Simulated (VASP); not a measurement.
Wanted: the native input for a VASP 6.6.1 run.

- Task: single point
- Functional: vdW-DF2
- Potentials or basis: VASP PAW PBE potentials, release 64 (Ni, C)
- Cutoff: 520 eV
- k mesh: 12 × 12 × 1
- Occupations: fermi-dirac, width 0.05 eV
- Spin: collinear spin, ferromagnetic start
- Starting moments: [1.0, 1.0, 1.0, 1.0, 1.0, 0.0, 0.0] μB
- Further INCAR settings: ALGO = Fast; EDIFF = 1e-06; NBANDS = 42

The structure of Ni5C2 lies in POSCAR:

```
Ni5C2
1.0
    2.4920000000      0.0000000000      0.0000000000
   -1.2460000000      2.1581353062      0.0000000000
    0.0000000000      0.0000000000     24.9360000000
Ni C
5 2
Direct
    0.0000000000      0.0000000000      0.2606673083
    0.3333333333      0.6666666667      0.3422361245
    0.6666666667      0.3333333333      0.4238049406
    0.0000000000      0.0000000000      0.5053737568
    0.3333333333      0.6666666667      0.5869425730
    0.3333333333      0.6666666667      0.7393326917
    0.6666666667      0.3333333333      0.7393326917
```

The cell was built by a generator and needn't be a form met in nature.

These files were run (other wordings do the same):

INCAR

```
AGGAC    = 0.0          
ALGO     = Fast           # electronic algorithm
EDIFF    = 1E-6           # SCF threshold, eV
ENCUT    = 520            # plane-wave cutoff, eV
GGA      = ML             # functional
ISIF     = 2              # what is computed and relaxed
ISMEAR   = -1             # smearing method
ISPIN    = 2              # spin polarisation
LASPH    = True           # aspherical terms in the spheres
LCHARG   = False          # write CHGCAR
LMAXMIX  = 4              # l up to which the mixer works
LORBIT   = 11             # projections on sites
LREAL    = False          # projectors in reciprocal space
LUSE_VDW = True         
LWAVE    = False          # write WAVECAR
MAGMOM   = 1 1 1 1 1 0 0  # initial moments
NBANDS   = 42             # bands
NELM     = 150            # most SCF steps
PREC     = Accurate       # precision mode
SIGMA    = 0.05           # smearing width, eV
ZAB_VDW  = -1.8867
```

KPOINTS

```
k-points
0
Gamma
  12 12 1
```

Potentials or basis: VASP PAW PBE potentials, release 64 (Ni, C).

The run is started by

```console
$ cat potpaw_PBE.64/Ni/POTCAR potpaw_PBE.64/C/POTCAR > POTCAR
$ mpirun -np 1 vasp_std > vasp.out
```

It gave:

| Item | Value |
| --- | --- |
| Largest force | 0.347 eV/Å |
| Band gap on the k mesh | none (metal or under the smearing width) |
| Net moment | 3.14 μB per cell |
| Site moments | Ni +0.64, +0.65, +0.63; C -0.00, +0.00 μB |
| Valence electrons inside the program's atomic spheres | Ni 9.21, 9.34, 9.35; C 2.63, 2.62 |

Caveat: the PAW data sets were made with another functional, which shifts forces and pressure a little.

Run time: 23 min on 1 thread of Intel(R) Xeon(R) Platinum 8259CL CPU @ 2.50GHz (Skylake/Cascade Lake), on a shared host, peak memory 0.79 GiB.
